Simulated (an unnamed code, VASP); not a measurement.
# HfTeSe in two plane-wave programs, part 2 of 2

Aim: how closely do two programs agree when they are given the same cell, functional and k mesh? The cell is taken from a series of runs on this material, whose earlier steps may have relaxed, scaled, displaced or heated it; both programs get it as it stands.

VASP 6.6.1 and the unnamed code.

So far: Starting point; the unnamed code: zone-centre phonons, PBEsol.

## 3. VASP: zone-centre phonons, PBEsol

Level of this step: PBEsol, zero-moment start; plane waves and PAW (Hf_pv, Se, Te) (VASP).

The same cell, functional, mesh and smearing now go to VASP, with its own data sets.

Lines of VASP's logs that name or quote its potential files are left out.

Input file INCAR:

```
SYSTEM = HfTeSe
PREC = Accurate
ENCUT = 500
EDIFF = 1E-08
NELM = 200
ISMEAR = 0
SIGMA = 0.05
LREAL = .FALSE.
ALGO = Normal
GGA = PS
NBANDS = 18
ISPIN = 2
MAGMOM = 0 0 0
LASPH = .TRUE.
LMAXMIX = 4
LORBIT = 11
LWAVE = .FALSE.
LCHARG = .FALSE.
ISIF = 2
IBRION = 8
GGA_COMPAT = .FALSE.
NELMDL = -8
KPAR = 2
```

Input file POSCAR:

```
HfTeSe
1.0
    3.7927878696      0.0000000000      0.0000000000
   -1.8963939348      3.2846506462      0.0000000000
    0.0000000000      0.0000000000     30.0000000000
Hf Se Te
1 1 1
Direct
    0.0000000000      0.0000000000      0.3364599554
    0.3333333333      0.6666666667      0.3858615476
    0.6666666667      0.3333333333      0.2743451636
```

Input file KPOINTS:

```
Automatic mesh
0
Gamma
12 12 1
0 0 0
```

PAW data sets: Hf_pv, Se and Te (PBE family, release 64).

Launch:

```
mpirun -np 2 vasp_std
```

Numbers of over 12 decimals in the logs are rounded to 6 here.

The log of the run:

```text
[banner, memory and clock lines left out]
running    2 mpi-ranks, on    1 nodes
 distrk:  each k-point on    1 cores,    2 groups
 distr:  one band on    1 cores,    1 groups

 POSCAR found type information on POSCAR HfSeTe
 POSCAR found :  3 types and       3 ions
|                                                                             |
|               ----> ADVICE to this user running VASP <----                  |
|                                                                             |
|     You enforced a specific xc type in the INCAR file but a different       |
|     [... a line on the potential file left out ...]
|     I HOPE YOU KNOW WHAT YOU ARE DOING!                                     |
|                                                                             |

 LDA part: xc-table for (Slater+PW92), standard interpolation
 POSCAR, INCAR and KPOINTS ok, starting setup
 FFT: planning ... GRIDC
 FFT: planning ... GRID_SOFT
 FFT: planning ... GRID
 WAVECAR not read
 entering main loop
       N       E                     dE             d eps       ncg     rms          rms(c)
DAV:   1     0.987851195990E+02    0.98785E+02   -0.85686E+03  1672   0.820E+02
DAV:   2    -0.106092372162E+02   -0.10939E+03   -0.10699E+03  1880   0.149E+02
DAV:   3    -0.218993195929E+02   -0.11290E+02   -0.11242E+02  1998   0.471E+01
DAV:   4    -0.221124554845E+02   -0.21314E+00   -0.21285E+00  2096   0.762E+00
DAV:   5    -0.221147762228E+02   -0.23207E-02   -0.23198E-02  2072   0.703E-01
DAV:   6    -0.221148369521E+02   -0.60729E-04   -0.60726E-04  2134   0.903E-02
DAV:   7    -0.221148376288E+02   -0.67667E-06   -0.67658E-06  2080   0.943E-03
DAV:   8    -0.221148376459E+02   -0.17190E-07   -0.17050E-07  2154   0.125E-03    0.465E+01
DAV:   9    -0.211367629182E+02    0.97807E+00   -0.27853E+00  1458   0.734E+00    0.326E+01
DAV:  10    -0.210712318674E+02    0.65531E-01   -0.16061E+00  1738   0.643E+00    0.834E+00
DAV:  11    -0.210051790751E+02    0.66053E-01   -0.35038E-01  1734   0.289E+00    0.143E+00
DAV:  12    -0.210021097854E+02    0.30693E-02   -0.38016E-02  1740   0.964E-01    0.697E-01
DAV:  13    -0.210017998175E+02    0.30997E-03   -0.24555E-03  1822   0.263E-01    0.133E-01
DAV:  14    -0.210016404383E+02    0.15938E-03   -0.30645E-04  1826   0.779E-02    0.681E-02
[...]
DAV:  27    -0.210023993841E+02   -0.18881E-05   -0.19760E-08  1542   0.347E-04    0.201E-04
DAV:  28    -0.210024001881E+02   -0.80400E-06   -0.52650E-09  1558   0.196E-04    0.742E-05
DAV:  29    -0.210024006495E+02   -0.46140E-06   -0.18934E-09  1482   0.128E-04    0.642E-05
DAV:  30    -0.210024008962E+02   -0.24668E-06   -0.12671E-09  1492   0.101E-04    0.543E-05
DAV:  31    -0.210024009443E+02   -0.48108E-07    0.70907E-10  1518   0.317E-05    0.185E-05
DAV:  32    -0.210024009735E+02   -0.29198E-07    0.73237E-10  1288   0.242E-05    0.121E-05
DAV:  33    -0.210024009839E+02   -0.10432E-07    0.79156E-10  1314   0.131E-05    0.439E-06
DAV:  34    -0.210024009875E+02   -0.36191E-08    0.81370E-10  1216   0.661E-06
   1 F= -.21002401E+02 E0= -.21001379E+02  d E =-.204418E-02  mag=     0.0000
 Linear response reoptimize wavefunctions to high precision
DAV:   1    -0.210024009893E+02   -0.17799E-08    0.81044E-10  1300   0.432E-06
DAV:   2    -0.210024009893E+02   -0.30923E-10    0.81649E-10   984   0.137E-06
 Linear response DOF=           6
 Linear response progress:
  Degree of freedom:   1/  6
       N       E                     dE             d eps       ncg     rms          rms(c)
RMM:   1    -0.216009968449E+00   -0.21601E+00    0.44605E+00  5694   0.124E+01
RMM:   2    -0.223349000841E+00   -0.73390E-02   -0.39867E-02  8232   0.120E+00    0.640E-01
RMM:   3    -0.222975265940E+00    0.37373E-03   -0.20245E-03 11730   0.204E-01    0.290E-01
RMM:   4    -0.222605397953E+00    0.36987E-03   -0.19606E-04 11656   0.677E-02    0.177E-01
RMM:   5    -0.222281909356E+00    0.32349E-03   -0.37761E-05 11542   0.370E-02    0.181E-02
RMM:   6    -0.222266924650E+00    0.14985E-04   -0.44810E-06 12139   0.991E-03    0.140E-02
RMM:   7    -0.222268080844E+00   -0.11562E-05   -0.41601E-07 12722   0.364E-03    0.104E-02
RMM:   8    -0.222266588012E+00    0.14928E-05   -0.78279E-08 12697   0.121E-03    0.160E-03
RMM:   9    -0.222266200043E+00    0.38797E-06   -0.68302E-08 13430   0.514E-04    0.364E-04
RMM:  10    -0.222266181770E+00    0.18274E-07    0.11721E-07 13309   0.208E-04    0.311E-04
RMM:  11    -0.222266239956E+00   -0.58186E-07    0.26571E-08 13152   0.988E-05    0.956E-05
RMM:  12    -0.222266274223E+00   -0.34267E-07    0.51689E-08 12273   0.587E-05    0.943E-05
RMM:  13    -0.222266272407E+00    0.18155E-08    0.23484E-08 13146   0.291E-05    0.798E-05
 first order change of Fermi-energy  -0.37790E-03
 force on displaced ion       1 direction 1 :  -3.785   0.000   0.000
 Linear response progress:
  Degree of freedom:   2/  6
       N       E                     dE             d eps       ncg     rms          rms(c)
RMM:   1    -0.263967470044E+00   -0.26397E+00    0.47531E+00  1466   0.126E+01
RMM:   2    -0.271901908500E+00   -0.79344E-02   -0.41424E-02  2128   0.121E+00    0.629E-01
RMM:   3    -0.271087695648E+00    0.81421E-03   -0.26555E-03  2926   0.239E-01    0.324E-01
RMM:   4    -0.270667981485E+00    0.41971E-03   -0.25427E-04  2993   0.786E-02    0.219E-01
[...]
first order change of Fermi-energy   0.16002E+01
 force on displaced ion       1 direction 3 :   0.000   0.000 -14.561
 Linear response progress:
  Degree of freedom:   3/  6
       N       E                     dE             d eps       ncg     rms          rms(c)
RMM:   1    -0.796368870209E-01   -0.79637E-01    0.88689E-02 13390   0.134E+00
RMM:   2    -0.802375630299E-01   -0.60068E-03   -0.27056E-03  9647   0.237E-01    0.454E-01
RMM:   3    -0.804486873643E-01   -0.21112E-03   -0.38363E-04  9532   0.871E-02    0.284E-01
RMM:   4    -0.809436511267E-01   -0.49496E-03   -0.23915E-04  9158   0.700E-02    0.270E-02
RMM:   5    -0.808136094943E-01    0.13004E-03   -0.13461E-05  9476   0.198E-02    0.159E-02
RMM:   6    -0.807955499258E-01    0.18060E-04   -0.14022E-06 10363   0.717E-03    0.763E-03
RMM:   7    -0.808109282635E-01   -0.15378E-04   -0.15797E-06  9497   0.327E-03    0.234E-03
RMM:   8    -0.808048237771E-01    0.61045E-05   -0.19043E-08  9805   0.113E-03    0.987E-04
RMM:   9    -0.808056053256E-01   -0.78155E-06    0.12812E-07 10729   0.398E-04    0.810E-04
RMM:  10    -0.808049690844E-01    0.63624E-06    0.57689E-08  9549   0.185E-04    0.309E-04
RMM:  11    -0.808044045343E-01    0.56455E-06   -0.52126E-09  9414   0.103E-04    0.437E-05
RMM:  12    -0.808044055564E-01   -0.10221E-08   -0.10921E-08 10466   0.361E-05    0.821E-05
 first order change of Fermi-energy   0.16477E-03
 force on displaced ion       2 direction 1 :  -4.339   0.000   0.001
 Linear response progress:
  Degree of freedom:   4/  6
       N       E                     dE             d eps       ncg     rms          rms(c)
RMM:   1    -0.116250700478E+00   -0.11625E+00    0.94567E-02  3378   0.131E+00
RMM:   2    -0.116215304945E+00    0.35396E-04   -0.20434E-03  2430   0.202E-01    0.456E-01
RMM:   3    -0.116075255344E+00    0.14005E-03   -0.43268E-04  2476   0.867E-02    0.287E-01
RMM:   4    -0.116186694530E+00   -0.11144E-03   -0.13530E-04  2474   0.468E-02    0.185E-02
RMM:   5    -0.116147038170E+00    0.39656E-04   -0.64492E-06  2442   0.113E-02    0.138E-02
RMM:   6    -0.116110150940E+00    0.36887E-04   -0.23183E-06  2315   0.594E-03    0.394E-03
RMM:   7    -0.116119518990E+00   -0.93681E-05   -0.29430E-07  2465   0.211E-03    0.288E-03
RMM:   8    -0.116121311096E+00   -0.17921E-05   -0.38089E-08  2547   0.751E-04    0.211E-03
RMM:   9    -0.116120829633E+00    0.48146E-06   -0.36136E-08  2513   0.549E-04    0.422E-04
RMM:  10    -0.116120062796E+00    0.76684E-06   -0.24818E-09  2351   0.213E-04    0.298E-04
RMM:  11    -0.116120007244E+00    0.55551E-07   -0.47941E-09  2600   0.165E-04    0.855E-05
RMM:  12    -0.116119988995E+00    0.18249E-07   -0.75092E-09  2666   0.161E-04    0.170E-04
RMM:  13    -0.116120085654E+00   -0.96659E-07   -0.48815E-09  2692   0.119E-04    0.900E-05
RMM:  14    -0.116120124025E+00   -0.38372E-07    0.11504E-09  2653   0.430E-05    0.281E-05
RMM:  15    -0.116120171217E+00   -0.47192E-07   -0.23101E-09  2692   0.426E-05    0.282E-05
RMM:  16    -0.116120196787E+00   -0.25570E-07   -0.47696E-09  2677   0.203E-05    0.221E-05
RMM:  17    -0.116120229762E+00   -0.32975E-07   -0.23007E-09  2564   0.224E-05    0.954E-06
RMM:  18    -0.116120234410E+00   -0.46478E-08   -0.40516E-09  2439   0.538E-06    0.507E-06
 first order change of Fermi-energy  -0.89219E+00
 force on displaced ion       2 direction 3 :   0.000  -0.000  -8.335
 Linear response progress:
  Degree of freedom:   5/  6
       N       E                     dE             d eps       ncg     rms          rms(c)
RMM:   1    -0.413875614884E-01   -0.41388E-01    0.34452E-02 13266   0.860E-01
RMM:   2    -0.423574075387E-01   -0.96985E-03   -0.16535E-03 10000   0.188E-01    0.295E-01
RMM:   3    -0.424511071042E-01   -0.93700E-04   -0.18703E-04  9306   0.667E-02    0.182E-01
RMM:   4    -0.426584748725E-01   -0.20737E-03   -0.75466E-05  9297   0.437E-02    0.108E-02
RMM:   5    -0.426313907483E-01    0.27084E-04   -0.45510E-06  9856   0.110E-02    0.648E-03
RMM:   6    -0.426177469379E-01    0.13644E-04   -0.76819E-07  9823   0.450E-03    0.257E-03
RMM:   7    -0.426187544723E-01   -0.10075E-05   -0.51187E-08 10191   0.127E-03    0.163E-03
RMM:   8    -0.426169511665E-01    0.18033E-05   -0.20832E-08  9761   0.501E-04    0.511E-04
RMM:   9    -0.426172341269E-01   -0.28296E-06   -0.20772E-09 10547   0.175E-04    0.293E-04
RMM:  10    -0.426172316177E-01    0.25093E-08    0.23821E-09 10244   0.625E-05    0.105E-04
 first order change of Fermi-energy   0.18569E-03
 force on displaced ion       3 direction 1 :  -2.768  -0.000  -0.001
 Linear response progress:
  Degree of freedom:   6/  6
       N       E                     dE             d eps       ncg     rms          rms(c)
RMM:   1    -0.797153047696E-01   -0.79715E-01    0.59443E-02  3304   0.919E-01
RMM:   2    -0.800357728364E-01   -0.32047E-03   -0.23888E-03  2574   0.226E-01    0.534E-01
RMM:   3    -0.799758894274E-01    0.59883E-04   -0.26886E-04  2396   0.781E-02    0.323E-01
RMM:   4    -0.801411024224E-01   -0.16521E-03   -0.12425E-04  2330   0.464E-02    0.476E-02
RMM:   5    -0.800804570722E-01    0.60645E-04   -0.22248E-05  2292   0.209E-02    0.137E-02
RMM:   6    -0.800766583787E-01    0.37987E-05   -0.17846E-06  2328   0.639E-03    0.870E-03
RMM:   7    -0.800603927644E-01    0.16266E-04   -0.10026E-06  2476   0.393E-03    0.295E-03
RMM:   8    -0.800658179402E-01   -0.54252E-05   -0.65681E-08  2452   0.134E-03    0.203E-03
RMM:   9    -0.800677242877E-01   -0.19063E-05   -0.10867E-08  2560   0.505E-04    0.127E-03
RMM:  10    -0.800680737432E-01   -0.34946E-06   -0.60583E-09  2505   0.243E-04    0.505E-04
RMM:  11    -0.800693370400E-01   -0.12633E-05   -0.55627E-09  2496   0.191E-04    0.981E-05
RMM:  12    -0.800697230344E-01   -0.38599E-06   -0.41883E-09  2619   0.113E-04    0.171E-04
RMM:  13    -0.800703852721E-01   -0.66224E-06   -0.44480E-09  2662   0.187E-04    0.998E-05
RMM:  14    -0.800705993371E-01   -0.21407E-06    0.38623E-09  2728   0.825E-05    0.246E-05
RMM:  15    -0.800706980041E-01   -0.98667E-07   -0.99901E-09  2728   0.492E-05    0.208E-05
RMM:  16    -0.800707555028E-01   -0.57499E-07   -0.61667E-09  2744   0.399E-05    0.117E-05
RMM:  17    -0.800707127478E-01    0.42755E-07    0.36725E-09  2699   0.346E-05    0.191E-05
RMM:  18    -0.800707139617E-01   -0.12139E-08   -0.20487E-08  2545   0.122E-05    0.391E-06
 first order change of Fermi-energy  -0.70757E+00
 force on displaced ion       3 direction 3 :  -0.000   0.000  -8.262
 Linear response finished
```

Parts of OUTCAR (step 3):

```text
ion  position               nearest neighbor table
   1  0.000  0.000  0.336-   2 2.64   2 2.64   2 2.64   3 2.88   3 2.88   3 2.88
   2  0.333  0.667  0.386-   1 2.64   1 2.64   1 2.64
   3  0.667  0.333  0.274-   1 2.88   1 2.88   1 2.88

  LATTYP: Found a hexagonal cell.
 ALAT       =     3.7927878696
 C/A-ratio  =     7.9097489845

 Subroutine GETGRP returns: Found  6 space group operations
 (whereof  6 operations were pure point group operations)

The static configuration has the point symmetry C_3v.

 Found     19 irreducible k-points:

   k-points           NKPTS =     19   k-points in BZ     NKDIM =     19   number of bands    NBANDS=     18

   dimension x,y,z NGX =    28 NGY =   28 NGZ =  224
   dimension x,y,z NGXF=    56 NGYF=   56 NGZF=  448

   ENCUT  =  500.0 eV  36.75 Ry    6.06 a.u.   6.92  6.92 54.70*2*pi/ulx,y,z

   NELECT =      22.0000    total number of electrons

 k-points in reciprocal lattice and weights: Automatic mesh
   0.00000000  0.00000000  0.00000000       0.007
   0.08333333 -0.00000000  0.00000000       0.042
   0.16666667  0.00000000  0.00000000       0.042
   0.25000000  0.00000000  0.00000000       0.042
   0.33333333  0.00000000  0.00000000       0.042
   0.41666667  0.00000000  0.00000000       0.042
   0.50000000  0.00000000  0.00000000       0.021
   0.08333333  0.08333333  0.00000000       0.042
   0.16666667  0.08333333  0.00000000       0.083
[...]
0.33333333  0.25000000  0.00000000       0.083
   0.33333333  0.33333333  0.00000000       0.014

 average (electrostatic) potential at core
       1 -45.7363       2 -60.8631       3 -96.4398

  Total       -0.0130041     -0.0130041     -0.1266247     -0.0000000      0.0000000      0.0000000
  in kB       -0.0557470     -0.0557470     -0.5428254     -0.0000000      0.0000000      0.0000000
  external PRESSURE =      -0.2181064 kB  Pullay stress =       0.0000000 kB

  energy-cutoff  :      500.00
  volume of cell :      373.74
      direct lattice vectors                 reciprocal lattice vectors
     3.792787870  0.000000000  0.000000000     0.263658299  0.152223190  0.000000000
    -1.896393935  3.284650646  0.000000000     0.000000000  0.304446380  0.000000000
     0.000000000  0.000000000 30.000000000     0.000000000  0.000000000  0.033333333

 POSITION                                       TOTAL-FORCE (eV/Angst)
 -----------------------------------------------------------------------------------
      0.00000      0.00000     10.09380        -0.000000     -0.000000      0.001107
     -0.00000      2.18977     11.57585         0.000000     -0.000000     -0.036493
      1.89639      1.09488      8.23035         0.000000      0.000000      0.035386
 -----------------------------------------------------------------------------------
    total drift:                                0.000000     -0.000000     -0.000141

 Eigenvectors and eigenvalues of the dynamical matrix
 ----------------------------------------------------

   1 f  =    6.303730 THz    39.607502 2PiTHz  210.269789 cm-1    26.070120 meV
             X         Y         Z           dx          dy          dz
      0.000000  0.000000 10.093799    -0.000000    0.000000   -0.677985
     -0.000000  2.189767 11.575846    -0.000000    0.000000    0.686940
      1.896394  1.094884  8.230355     0.000000   -0.000000    0.261627

   2 f  =    4.671533 THz    29.352109 2PiTHz  155.825574 cm-1    19.319900 meV
             X         Y         Z           dx          dy          dz
      0.000000  0.000000 10.093799    -0.000000    0.000000    0.276757
     -0.000000  2.189767 11.575846    -0.000000    0.000000    0.568276
      1.896394  1.094884  8.230355     0.000000   -0.000000   -0.774898

   3 f  =    4.113042 THz    25.843003 2PiTHz  137.196304 cm-1    17.010166 meV
             X         Y         Z           dx          dy          dz
      0.000000  0.000000 10.093799     0.380385    0.000004    0.000000
     -0.000000  2.189767 11.575846    -0.890407   -0.000009   -0.000000
      1.896394  1.094884  8.230355     0.249965    0.000003    0.000000

   4 f  =    4.113042 THz    25.843003 2PiTHz  137.196304 cm-1    17.010166 meV
             X         Y         Z           dx          dy          dz
      0.000000  0.000000 10.093799    -0.000004    0.380385    0.000000
     -0.000000  2.189767 11.575846     0.000009   -0.890407    0.000000
      1.896394  1.094884  8.230355    -0.000003    0.249965   -0.000000

   5 f  =    2.645076 THz    16.619502 2PiTHz   88.230232 cm-1    10.939150 meV
             X         Y         Z           dx          dy          dz
      0.000000  0.000000 10.093799    -0.625242    0.000004    0.000000
     -0.000000  2.189767 11.575846    -0.048437    0.000000    0.000000
      1.896394  1.094884  8.230355     0.778926   -0.000004    0.000000

   6 f  =    2.645076 THz    16.619502 2PiTHz   88.230232 cm-1    10.939150 meV
             X         Y         Z           dx          dy          dz
      0.000000  0.000000 10.093799     0.000004    0.625242   -0.000000
     -0.000000  2.189767 11.575846     0.000000    0.048437   -0.000000
      1.896394  1.094884  8.230355    -0.000004   -0.778926    0.000000

   7 f/i=    0.001540 THz     0.009679 2PiTHz    0.051386 cm-1     0.006371 meV
             X         Y         Z           dx          dy          dz
      0.000000  0.000000 10.093799     0.000000   -0.000000    0.680986
     -0.000000  2.189767 11.575846     0.000000   -0.000000    0.452963
      1.896394  1.094884  8.230355     0.000000   -0.000000    0.575399

   8 f/i=    0.002457 THz     0.015439 2PiTHz    0.081964 cm-1     0.010162 meV
             X         Y         Z           dx          dy          dz
      0.000000  0.000000 10.093799    -0.350304   -0.584523    0.000000
     -0.000000  2.189767 11.575846    -0.232650   -0.388205    0.000000
      1.896394  1.094884  8.230355    -0.295655   -0.493335    0.000000

   9 f/i=    0.002457 THz     0.015439 2PiTHz    0.081964 cm-1     0.010162 meV
             X         Y         Z           dx          dy          dz
      0.000000  0.000000 10.093799     0.584523   -0.350304   -0.000000
     -0.000000  2.189767 11.575846     0.388205   -0.232650   -0.000000
      1.896394  1.094884  8.230355     0.493335   -0.295655   -0.000000

 ELASTIC MODULI CONTR FROM IONIC RELAXATION (kBar)
 Direction    XX          YY          ZZ          XY          YZ          ZX
 --------------------------------------------------------------------------------
 XX        -112.9847    -74.8560   -145.5027      0.0000     47.8356     -0.0000
 YY         -74.8560   -112.9847   -145.5027     -0.0000    -47.8356      0.0000
 ZZ        -145.5027   -145.5027   -226.1023      0.0000     -0.0000     -0.0000
 XY           0.0000     -0.0000      0.0000    -19.0644     -0.0000     44.0394
 YZ          47.8356    -47.8356     -0.0000     -0.0000   -124.0839      0.0000
 ZX          -0.0000      0.0000     -0.0000     44.0394      0.0000   -102.9923
 --------------------------------------------------------------------------------

 magnetization (x)
# of ion       s       p       d       tot
------------------------------------------
    1        0.000   0.000   0.000   0.000
    2        0.000  -0.000   0.000   0.000
    3       -0.000  -0.000   0.000  -0.000
--------------------------------------------------
tot         -0.000  -0.000   0.000   0.000
```

Harder data sets than Hf_pv exist (the GW ones), and pressures, volumes and forces can shift noticeably with them.

## 4. Side by side

Known differences besides the potentials themselves: the unnamed code cuts the interaction across the vacuum, VASP repeats the sheet without a dipole correction; the data sets hold 58 valence electrons in the unnamed code (on its default PAW (the set named soft_2) files) and 22 in VASP; the cutoff is 420 eV in the unnamed code and 500 eV in VASP; the unnamed code makes its cores anew for this functional, VASP keeps those of its PBE data sets. Total energies have different zeros and are not compared.

Both answers:

```tsv
quantity	unnamed code	VASP	difference
optical mode 1 to 2 (cm⁻¹)	88.7	88.2	+0.56 %
optical mode 3 to 4 (cm⁻¹)	137.3	137.2	+0.08 %
optical mode 5 (cm⁻¹)	155.2	155.8	-0.40 %
optical mode 6 (cm⁻¹)	210.3	210.3	+0.00 %
```

Modes are paired by rising frequency, not by their patterns, so a pair may set unlike modes beside each other; they are those without the splitting of longitudinal modes. Moments aren't recorded for both runs of this pair, so they may hold unlike magnetic states. Where the cell holds vacuum, a pressure given here is an average over it and none of the material.

## 5. Results

```yaml
r_m_s_difference_of_the_optical_zone_centre_modes_each_program_s_sorted_by_frequency_zone_centre_phonons_pbesol: 0.38 cm⁻¹
difference_in_optical_mode_1_to_2_zone_centre_phonons_pbesol: +0.6 %
```

In words: The r.m.s. difference of the optical zone-centre modes, each program's sorted by frequency is 0.38 cm⁻¹ (zone-centre phonons, PBEsol). The data sets hold unlike numbers of valence electrons (58 in the unnamed code and 22 in VASP), so part of the differences may come from the potentials. Among the rows given in per cent, the largest difference of the zone-centre phonons, PBEsol pair is in optical mode 1 to 2, +0.6 %. How closely two codes agree says nothing of how well the functional describes the real material.

[Lines on the potential files, build, host, timing and source positions are cut from VASP's logs without a mark.]

[Logs are printed without paths, hosts, clocks, repeated set-up lines and the standing remarks that a program may print on its own settings, such as how far it seeks lower states.]

[Hosts, paths, dates, database ids (printed as entryN), source tags and the programs' standing remarks are cut or masked in the printed files.]

[VASP runs that did not converge can be left out without a line of their own.]
